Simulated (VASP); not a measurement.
Input:

```yaml
crystal:
  lattice:
    - [4.04695, 0.00000, 0.00000]
    - [-2.02347, 3.50476, 0.00000]
    - [0.00000, 0.00000, 6.64626]
  atoms:
    - { symbol: Zn, position: [0.33333, 0.66667, 0.00057] }
    - { symbol: Zn, position: [0.66667, 0.33333, 0.50057] }
    - { symbol: Se, position: [0.33333, 0.66667, 0.37443] }
    - { symbol: Se, position: [0.66667, 0.33333, 0.87443] }
```

Calculation: modified Becke-Johnson potential (mBJ), VASP's PBE PAW potentials (set 64) (plane waves; VASP). Settings: 400 eV cut-off, 6×6×4 Γ-centred mesh, Gaussian smearing of 0.050 eV, potentials Zn Se.

mBJ is a potential without an energy functional, so only the levels count.

Problem. Give the energies of bands 8 to 21 at the high-symmetry points, in eV from the valence-band maximum.

Solution. 
```
band      Γ      M      K      A      L      H
----  -----  -----  -----  -----  -----  -----
8     -5.73  -5.79  -5.75  -6.03  -5.82  -5.77
9     -5.73  -5.70  -5.74  -5.71  -5.69  -5.74
10    -5.69  -5.67  -5.70  -5.71  -5.69  -5.74
11    -5.69  -5.62  -5.56  -5.71  -5.59  -5.52
12    -5.60  -5.57  -5.56  -5.71  -5.59  -5.52
13    -4.53  -4.25  -3.74  -2.57  -4.26  -4.12
14    -0.76  -3.61  -3.74  -2.57  -4.26  -4.12
15    -0.76  -2.77  -3.19  -0.40  -1.40  -2.55
16    -0.07  -1.87  -1.97  -0.40  -1.40  -2.55
17     0.00  -1.40  -1.97  -0.40  -1.35  -1.15
18     0.00  -0.75  -1.78  -0.40  -1.35  -1.15
19     2.69   4.12   4.87   3.96   4.00   4.76
20     3.52   4.57   6.21   3.96   4.00   4.76
21     6.60   5.59   6.21   7.00   5.53   6.82
```

The gap is direct, 2.69 eV, from the valence maximum at Γ to the conduction minimum at Γ.

The structure comes from a computed database's ZnSe entry (P6_3mc); how it stands against other phases isn't given here. It was relaxed first. The cell's shape comes from a PBE relaxation.
